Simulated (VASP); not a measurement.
VASP runs on Na$_{3}$Bi (space group P6_3/mmc) share one base input (LDA (Ceperley-Alder, Perdew-Zunger), plane waves, VASP's LDA PAW potentials (set 64)) and change the settings named in each case.

KPOINTS:
```
Automatic mesh
0
Gamma
5 5 3
0 0 0
```

INCAR:
```
ISIF = 2   ! forces and stress, cell fixed
LREAL = .False.   ! projection in real space or not
PREC = Accurate
LMAXMIX = 4
SIGMA = 0.05
NELM = 100
ALGO = Normal
ENCUT = 300
LCHARG = .False.
SYSTEM = Na3Bi
LWAVE = .False.
LASPH = .True.   ! aspherical one-centre terms
EDIFF = 1E-6   ! SCF stop (eV)
ISMEAR = -1   ! Fermi-Dirac
```

**POSCAR**
```
Na3Bi
1.0
  5.4200400000   0.0000000000   0.0000000000
 -2.7100200000   4.6938920000   0.0000000000
  0.0000000000   0.0000000000   9.6533600000
Na Bi
6 2
Cartesian
 -0.0000027100   3.1292628980   8.8549305944
  2.7100227100   1.5646291020   0.7984294056
  2.7100227100   1.5646291020   4.0282505944
 -0.0000027100   3.1292628980   5.6251094056
  0.0000000000   0.0000000000   2.4133400000
  0.0000000000   0.0000000000   7.2400200000
  2.7100227100   1.5646291020   7.2400200000
 -0.0000027100   3.1292628980   2.4133400000
```

POTCAR, in this order: Na_pv Bi_d (LDA.64 set). Program: vasp_std.

```tsv
change	E(σ→0) (eV/atom)	pressure (GPa)	−TS (eV)
base run	-2.6425	-1.34	-0.0049
GGA = PS, POTCAR Na_pv Bi_d (PBE.64 set)	…	…	…
GGA_COMPAT = .FALSE., LNONCOLLINEAR = .TRUE., LSORBIT = .TRUE., MAGMOM = 0.0 0.0 0.0 0.0 0.0 0.0 0.0 0.0 0.0 0.0 0.0 0.0 0.0 0.0 0.0 0.0 0.0 0.0 0.0 0.0 0.0 0.0 0.0 0.0, program vasp_ncl	…	…	…
KPOINTS 4×4×2 Γ-centred mesh	-2.6372	-1.30	-0.0092
```

Q: Some entries are withheld; supply them.

A: 
- GGA = PS, POTCAR Na_pv Bi_d (PBE.64 set), E(σ→0) (eV/atom): -2.5072
- GGA = PS, POTCAR Na_pv Bi_d (PBE.64 set), pressure (GPa): -0.19
- GGA = PS, POTCAR Na_pv Bi_d (PBE.64 set), −TS (eV): -0.0049
- GGA_COMPAT = .FALSE., LNONCOLLINEAR = .TRUE., LSORBIT = .TRUE., MAGMOM = 0.0 0.0 0.0 0.0 0.0 0.0 0.0 0.0 0.0 0.0 0.0 0.0 0.0 0.0 0.0 0.0 0.0 0.0 0.0 0.0 0.0 0.0 0.0 0.0, program vasp_ncl, E(σ→0) (eV/atom): -2.8406
- GGA_COMPAT = .FALSE., LNONCOLLINEAR = .TRUE., LSORBIT = .TRUE., MAGMOM = 0.0 0.0 0.0 0.0 0.0 0.0 0.0 0.0 0.0 0.0 0.0 0.0 0.0 0.0 0.0 0.0 0.0 0.0 0.0 0.0 0.0 0.0 0.0 0.0, program vasp_ncl, pressure (GPa): -1.22
- GGA_COMPAT = .FALSE., LNONCOLLINEAR = .TRUE., LSORBIT = .TRUE., MAGMOM = 0.0 0.0 0.0 0.0 0.0 0.0 0.0 0.0 0.0 0.0 0.0 0.0 0.0 0.0 0.0 0.0 0.0 0.0 0.0 0.0 0.0 0.0 0.0 0.0, program vasp_ncl, −TS (eV): -0.0032

Energies of different potentials or functionals have different zeros. At this cut-off the stress carries a Pulay error, which pulls relaxed volumes low.

The structure comes from a computed database's Na3Bi entry (P6_3/mmc); how it stands against other phases isn't given here. The cell was not relaxed at this level, and it may have been scaled.
